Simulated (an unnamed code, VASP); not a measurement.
## SnS2 (1T-SnS2 bilayer, AA): VASP beside the unnamed code

Wanted: the spread between two codes on one cell, functional and k mesh. Of the first pair: The structure shown is the start of the unnamed-code relaxation below; VASP solves that cell, so the two are compared at the walk's first step.

Method: plane waves, with VASP 6.6.1 beside it; PBEsol with D3(BJ), in the unnamed code.

## 1. Starting point

The cell holds 6 atoms: 4 S and 2 Sn. Its edges and angles: a = 3.700 Å, b = 3.700 Å, c = 44.230 Å, α = 90.0°, β = 90.0°, γ = 120.0°. Vacuum lies along c.

Structure file:

```cif
data_structure
_symmetry_space_group_name_H-M 'P 1'
_symmetry_Int_Tables_number 1
_cell_length_a 3.7000
_cell_length_b 3.7000
_cell_length_c 44.2303
_cell_angle_alpha 90.000
_cell_angle_beta 90.000
_cell_angle_gamma 120.000
_cell_volume 524.39
loop_
_atom_site_label
_atom_site_type_symbol
_atom_site_fract_x
_atom_site_fract_y
_atom_site_fract_z
_atom_site_occupancy
S1 S 0.66667 0.33333 0.42505 1
S2 S 0.33333 0.66667 0.46609 1
S3 S 0.66667 0.33333 0.53391 1
S4 S 0.33333 0.66667 0.57495 1
Sn5 Sn 0.00000 0.00000 0.44557 1
Sn6 Sn 0.00000 0.00000 0.55443 1
```

## 2. The unnamed code: relaxation, PBEsol with D3(BJ)

The unnamed code runs on its default PAW (the set named soft_2) files.

The two programs are compared at the cell with which this relaxation starts, whose forces are those of its first step.

Contents of input.yaml:

```yaml
crystal:
  lattice:
    - [3.7, 0.0, 0.0]
    - [-1.85, 3.204293994, 0.0]
    - [0.0, 0.0, 44.2303336865]
  atoms:
    - { symbol: S, position: [0.6666666667, 0.3333333333, 0.4250476637] }
    - { symbol: Sn, position: [0.0, 0.0, 0.4455671432] }
    - { symbol: S, position: [0.3333333333, 0.6666666667, 0.4660866225] }
    - { symbol: S, position: [0.6666666667, 0.3333333333, 0.5339133775] }
    - { symbol: Sn, position: [0.0, 0.0, 0.5544328568] }
    - { symbol: S, position: [0.3333333333, 0.6666666667, 0.5749523363] }
  periodic: [true, true, false]
kpoints:
  mp_grid: { grid: [12, 12, 1] }
hamiltonian:
  xc: pbesol
  dispersion: d3bj
scf:
  occupations: { method: fermi_dirac, width: 0.05 }
  convergence: { dr2_threshold: 1.0e-09 }
relax:
  f_tol: 0.004
  max_steps: 90
  cell: {}
output:
  write_potential: true
  write_density: true
  volumetric_format: npy
```

The run is started by

```bash
> dft run input.yaml --threads 4 --pin off --max-ram 12288MiB --backend cpu --events-out ev --progress --plain --runs-dir out
```

Numbers of over 12 decimals in the logs are rounded to 6 here.

What it wrote:

```text
Warning: relax.cell: scf.convergence.dr2_threshold = 1e-9 eV is looser than the 2.16944839217e-10 eV advised for a relaxation that steers and ends on the stress (1e-10 eV for each atom of the cell: 6, times the square of relax.cell.stress_2d_tol = 0.05 N/m over 16.6 Å (the atoms' height at the walk's start and 5 Å past either face), 3.007e-2 GPa, over a crystal's default 0.05). What an SCF threshold leaves in a stress goes as its square root, and in the free energy as the threshold itself, and one threshold admits the most on a small cell: [figures from the program's tests cut] Set scf.convergence.dr2_threshold to 2.16944839217e-10 eV or tighter. [rest of the remark cut]
Engine: dft, aarch64-unknown-linux-gnu
Pseudopotentials: kind: paw
Pseudopotential: S, paw, valence charge 6, recommended cutoff 420 eV (normal), S.paw
Pseudopotential: Sn, paw, valence charge 14, recommended cutoff 420 eV (normal), Sn.paw
Functional definition: PBEsol
  exchange = pbesol_x
  correlation = pbesol_c
Crystal: 6 atoms, lattice volume = 524.390 Å³
Basis set: ecut = 420 eV, 10287 PW (Γ), exchange–correlation on 50×50×600 points (8 copies of the dense FFT grid, shifted against one another)
Bands: 32, of which v1, the nominal top of the filled ones, is band 26 counted from 1 (25 counted from 0)
Symmetry: 12 space group operations
Space group: P-3m1 (ITA 164), of the structure as read, at distance tolerance 8.1e-5 Å
k-points: 19 of 144
Non-local potential: S, projectors of the file, l = 0: 2, l = 1: 2, l = 2: 2
Non-local potential: Sn, projectors of the file, l = 0: 2, l = 1: 2, l = 2: 2, l = 3: 2
PAW form: soft (Blöchl's): semilocal exchange-correlation on the pseudo side does not see the compensation charge
PAW frozen core: S, regenerated for the run's functional, and the local potential with it (the file was generated under x = pbe(κ = 0.804, μ = 0.219515), c = pbe(β = 0.066725))
PAW frozen core: Sn, regenerated for the run's functional, and the local potential with it (the file was generated under x = pbe(κ = 0.804, μ = 0.219515), c = pbe(β = 0.066725))
PAW one-centre angular grid: S, 110 points (default); XC on 64 Gauss nodes
PAW one-centre angular grid: Sn, 590 points (default); XC on 64 Gauss nodes
Initial density: superposition of atomic densities (neutral atoms: chi_scale 0, normalization atom), corrected by the library's trained network
Initial wavefunctions: pseudopotential atomic-orbital guess
Functional: x = pbesol(κ = 0.804, μ = 0.123457), c = pbesol(β = 0.046)
SCF iter   1: F=—  HF=-15436.660193 eV  |F-HF|=—  |Δ(HF+E_count)|=         —  Δρ=2.89e-3  dr2=6.78e-2  ethr=1.77e-3  ⟨swp⟩=22.0  Hψ=5974  notcnv=0
preconditioner: auto → Resta (q_TF=auto, 1.856 Å⁻¹)  ε∞=1.5  [insulator: Δε(μ)=1.186 eV  Ē_g=16.406 eV  σ=0.050 eV  W_gap=1.00  n_scr=26 (ndim 8)  ℏωp=11.7 eV  f_vac=0.762  D(μ)=0.00/eV (n_scr^D=0)  ε∞_Penn≈1.5  vacuum switching on, ρ_ref=2.0e-2 e/Å³]
SCF iter   2: F=—  HF=-15436.638145 eV  |F-HF|=—  |Δ(HF+E_count)|=   2.20e-2  Δρ=9.44e-4  dr2=6.61e-3  ethr=1.30e-4  ⟨swp⟩=4.2  Hψ=1570  notcnv=0  defer=28
SCF iter   3: F=—  HF=-15436.638907 eV  |F-HF|=—  |Δ(HF+E_count)|=   7.62e-4  Δρ=4.84e-4  dr2=5.43e-3  ethr=1.27e-5  ⟨swp⟩=3.5  Hψ=1548  notcnv=0  defer=27
SCF iter   4: F=—  HF=-15436.638397 eV  |F-HF|=—  |Δ(HF+E_count)|=   5.10e-4  Δρ=2.35e-4  dr2=4.16e-4  ethr=1.04e-5  ⟨swp⟩=2.6  Hψ=902  notcnv=0  defer=27
SCF iter   5: F=—  HF=-15436.638626 eV  |F-HF|=—  |Δ(HF+E_count)|=   2.29e-4  Δρ=8.60e-5  dr2=4.25e-5  ethr=7.99e-7  ⟨swp⟩=3.7  Hψ=1261  notcnv=0  defer=27
SCF iter   6: F=—  HF=-15436.638655 eV  |F-HF|=—  |Δ(HF+E_count)|=   2.81e-5  Δρ=2.59e-5  dr2=7.15e-6  ethr=8.17e-8  ⟨swp⟩=2.8  Hψ=1305  notcnv=0  defer=27
SCF iter   7: F=—  HF=-15436.638653 eV  |F-HF|=—  |Δ(HF+E_count)|=   2.02e-6  Δρ=8.81e-6  dr2=7.41e-7  ethr=1.38e-8  ⟨swp⟩=3.2  Hψ=1415  notcnv=0  defer=27
SCF iter   8: F=—  HF=-15436.638627 eV  |F-HF|=—  |Δ(HF+E_count)|=   2.61e-5  Δρ=1.84e-6  dr2=1.94e-8  ethr=1.42e-9  ⟨swp⟩=2.9  Hψ=1304  notcnv=0  defer=27
SCF iter   9: F=—  HF=-15436.638627 eV  |F-HF|=—  |Δ(HF+E_count)|=   2.06e-8  Δρ=4.49e-7  dr2=1.51e-9  ethr=3.73e-11  ⟨swp⟩=4.2  Hψ=1713  notcnv=0  defer=27
SCF iter  10: F=-15436.638627 eV  HF=-15436.638627 eV  |F-HF|=5.28e-11  |Δ(HF+E_count)|=   2.68e-9  Δρ=1.02e-7  dr2=9.82e-11  ethr=1.92e-12  ⟨swp⟩=12.7  Hψ=5171  notcnv=0
SCF 1 converged in 10 iterations: F = -15436.638627 eV  dr2 = 9.82e-11
[...]
preconditioner: auto → Resta (q_TF=auto, 1.869 Å⁻¹)  ε∞=1.6  [insulator: Δε(μ)=1.460 eV  Ē_g=15.542 eV  σ=0.050 eV  W_gap=1.00  n_scr=26 (ndim 8)  ℏωp=11.9 eV  f_vac=0.725  D(μ)=0.00/eV (n_scr^D=0)  ε∞_Penn≈1.6  vacuum switching on, ρ_ref=1.8e-2 e/Å³]
SCF iter   2: F=—  HF=-15443.046412 eV  |F-HF|=—  |Δ(HF+E_count)|=   1.09e-4  Δρ=3.30e-5  dr2=1.55e-5  ethr=3.66e-8  ⟨swp⟩=3.1  Hψ=1194  notcnv=0
SCF iter   3: F=—  HF=-15443.046411 eV  |F-HF|=—  |Δ(HF+E_count)|=   9.51e-7  Δρ=3.50e-5  dr2=2.80e-5  ethr=2.97e-8  ⟨swp⟩=3.0  Hψ=833  notcnv=0
SCF iter   4: F=—  HF=-15443.046408 eV  |F-HF|=—  |Δ(HF+E_count)|=   3.21e-6  Δρ=4.28e-6  dr2=5.19e-8  ethr=2.97e-8  ⟨swp⟩=2.7  Hψ=863  notcnv=0
SCF iter   5: F=—  HF=-15443.046385 eV  |F-HF|=—  |Δ(HF+E_count)|=   2.34e-5  Δρ=2.12e-6  dr2=1.53e-8  ethr=9.98e-11  ⟨swp⟩=4.3  Hψ=1560  notcnv=0
SCF iter   6: F=-15443.046385 eV  HF=-15443.046385 eV  |F-HF|=1.42e-10  |Δ(HF+E_count)|=   3.54e-9  Δρ=5.59e-7  dr2=8.82e-10  ethr=1.92e-12  ⟨swp⟩=11.8  Hψ=5826  notcnv=0
SCF 10 converged in 6 iterations: F = -15443.046385 eV  dr2 = 8.82e-10
relax step  10: F+E_penalty+E_count = -15443.04638488 eV  Δ(F+E_penalty+E_count) = -4.769e-5 eV  max|allowed force component| = 1.116e-3 eV/Å  Δτ_max = 0.0022 Å  P = -0.009 N/m  Ω = 502.583 Å³  energy of the carried Pulay correction = +2.868e-5 eV  fix = [c, alpha, beta]  reactions: c -0.000 N/m  (6 SCF iters, accepted)
iter 1 solved again at ethr=3.46e-7 eV; its pass at ethr=3.10e-3 eV (dr2=1.80e-4 eV) is discarded
SCF iter   1: F=—  HF=-15443.046266 eV  |F-HF|=—  |Δ(HF+E_count)|=         —  Δρ=1.15e-6  dr2=3.73e-9  ethr=3.46e-7  ⟨swp⟩=5.2  Hψ=7570  notcnv=0
eigensolver tolerance schedule: the retry pair's looser diagonalisation over-reported the residual by 48322.79 of it (diagonalisation noise at an unbounded share of the residual, at the tolerance the schedule requests for it); recorded, not acted on — ethr = c·dr2/N_el stays at c = 1.0e-1
SCF iter   2: F=—  HF=-15443.046355 eV  |F-HF|=—  |Δ(HF+E_count)|=   8.81e-5  Δρ=6.86e-7  dr2=1.65e-9  ethr=7.17e-12  ⟨swp⟩=6.8  Hψ=2878  notcnv=0
SCF iter   3: F=-15443.046355 eV  HF=-15443.046355 eV  |F-HF|=1.56e-10  |Δ(HF+E_count)|=  3.22e-10  Δρ=4.27e-7  dr2=5.04e-10  ethr=1.92e-12  ⟨swp⟩=18.6  Hψ=5583  notcnv=0
SCF 11 converged in 3 iterations: F = -15443.046355 eV  dr2 = 5.04e-10
relax step  11: F+E_penalty+E_count = -15443.04635451 eV  Δ(F+E_penalty+E_count) = +3.037e-5 eV  max|allowed force component| = 1.100e-3 eV/Å  Δτ_max = 0.0000 Å  P = -0.008 N/m  Ω = 502.583 Å³  fix = [c, alpha, beta]  reactions: c -0.000 N/m  stress off target by 8.39e-3 N/m on what of the cell is left free  SCF on the basis re-selected at this cell (its energy is not comparable with the rows above)  (3 SCF iters)
basis re-selected at this cell: Δ(F+E_penalty+E_count) = +3.037e-5 eV, ΔP = +0.000 N/m vs the last step (what re-selecting the basis moved, of the pressure what is left beyond the Pulay correction that the steps carried, after the strain that the cell walked since its last selection, with what the two solves' SCF thresholds leave and, on support functions, any second-order correction that the steps lacked; it is no m [...]
WARN: The output density's exchange-correlation potential varies sharply where the density is thin. Do not read a vacuum level from v_tot or v_xc, or from such a field of the output density. On a cell that repeats whose density bears no net charge and no dipole along the vacuum's axis use v_es (v_loc + v_h of the components); under efield.dipole_correction with no amplitude use v_es + v_field, which holds any externa [...]
SCF converged after 3 iterations
Free energy (F): -15443.046355 eV
Harris-Foulkes:  -15443.046355 eV  (|F-HF|=1.56e-10)
Internal energy: -15443.046354 eV  (E = F + TS)
E sigma→0 (E₀):  -15443.046354 eV
Entropy (-TS):   -0.000000 eV (-0.000 meV/atom)
Fermi energy:    -5.867711 eV
--- Per-component energies (eV) ---
  E_band       = -919.226609
  E_kinetic    = 802.938083
  E_local      = -166228.821094  (includes V_loc(G=0)·N_el)
  E_nonlocal   = 58.436282
  E_hartree    = 82868.265953
  E_xc         = -1139.585125
  E_vxc        = -539.887942  (∫ρ·V_xc dr)
  E_paw        = -10479.240357  (= ΣΔE_a)
  E_vpaw       = -748.422063  (= ΣTr[D̂ρ^β])
  E_aug_tail   = 0.000005  (compensation charges beyond the density's cutoff)
  E_ewald      = 78675.588970
  E_disp       = -1.446549  (pairwise vdW)
  E_core_change = 0.817477  (= ΣΔE_core)
  E_smearing   = -0.000000  (= −TS)
  E_closure    = -0.000000  (closes the sum)
  Σ components = -15443.046355   (vs F -15443.046355, Δ=0.00e0)
--- Forces (eV/Å), atoms counted from 1 ---
  atom   1  S      0.00000000    -0.00000000     0.00109995
  atom   2  Sn    -0.00000000     0.00000000     0.00005165
  atom   3  S     -0.00000000     0.00000000    -0.00049984
  atom   4  S      0.00000000    -0.00000000     0.00049984
  atom   5  Sn     0.00000000    -0.00000000    -0.00005165
  atom   6  S     -0.00000000     0.00000000    -0.00109995
  max |Σ_I F_I| component: 1.85e-17 eV/Å
--- 2D stress c σ (N/m, compression-positive) ---
       -0.008394      -0.000000      -0.000000
       -0.000000      -0.008394      -0.000000
       -0.000000      -0.000000      -0.000000
  P = ½ c Tr σ = -0.0084 N/m
--- Band table (eV; the first three rows and the last of 19) ---
  k-point 0: bands = [... 22 lower, -6.8819, -6.8819, -6.7643, -6.7643, -4.3950, -3.6233, -2.9757, -2.9133, ... 2 higher]
  k-point 1: bands = [... 22 lower, -7.1041, -6.8444, -6.8298, -6.6892, -3.9930, -3.5521, -2.5682, -2.4830, ... 2 higher]
  k-point 2: bands = [... 22 lower, -7.7231, -6.8484, -6.7876, -6.6533, -3.8440, -3.5392, -2.1135, -1.8501, ... 2 higher]
  k-point 18: bands = [... 22 lower, -7.8952, -7.8952, -7.0757, -7.0757, -4.4916, -3.6891, -1.0642, -1.0642, ... 2 higher]
  the weakly bound empty levels are not read free of the cell's end (no_gap_told)
--- Relaxed structure (9 steps of the walk, 9 accepted, 2 SCFs on fresh bases) ---
  F+E_penalty+E_count = -15443.04635451 eV   max|allowed force component| = 1.100e-3 eV/Å   (the final SCF, on the basis selected at the relaxed cell)
  cell:  # Å, volume = 502.5825 Å³
    - [3.622249, 0.0, 0]
    - [-1.811124, 3.136959, 0]
    - [0, 0, 44.2303336865]
  atoms:
    - { symbol: S, position: [0.666667, 0.333333, 0.403506] }
    - { symbol: Sn, position: [-7.64118827376554e-18, 0, 0.436931] }
    - { symbol: S, position: [0.333333, 0.666667, 0.470334] }
    - { symbol: S, position: [0.666667, 0.333333, 0.529666] }
    - { symbol: Sn, position: [7.641188273765492e-18, 0, 0.563069] }
    - { symbol: S, position: [0.333333, 0.666667, 0.596494] }
```

Run time: 80 s. Hardware: 4 threads of Arm Neoverse V1, shared host; peak memory 1 GiB.

The column dr2 measures how far the density is from self-consistency, as an energy; F and HF (Harris–Foulkes) agree once it is small.

(Part 1 of 2 ends here.)

[Lines on the potential files, build, host, timing and source positions are cut from VASP's logs without a mark.]

[Logs are printed without paths, hosts, clocks, repeated set-up lines and the standing remarks that a program may print on its own settings, such as how far it seeks lower states.]

[Hosts, paths, dates, database ids (printed as entryN), source tags and the programs' standing remarks are cut or masked in the printed files.]

[VASP runs that did not converge can be left out without a line of their own.]
